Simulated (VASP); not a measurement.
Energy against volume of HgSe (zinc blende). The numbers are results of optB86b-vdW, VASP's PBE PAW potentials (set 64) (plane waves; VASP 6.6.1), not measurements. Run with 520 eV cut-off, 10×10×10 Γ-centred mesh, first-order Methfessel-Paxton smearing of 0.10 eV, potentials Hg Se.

```csv
V (Å³/atom),E (eV/atom)
28.146,0.11813
29.044,0.10415
29.942,0.09974
30.841,0.10334
```

Task: Fit these four points and predict the energy of the run at 31.739 Å³/atom.

Result: A cubic in V^(−2/3), the third-order Birch-Murnaghan form, passes through the four points with V0 = 29.96 Å³/atom and B0 = 47 GPa, and gives 0.1136 eV/atom there. The run gave 0.1136 eV/atom, -0.0 meV/atom from the fit; all five points give B0 = 47 GPa.

The compound is HgSe in the zinc blende structure. It was relaxed first, which changed the volume by +7 %.
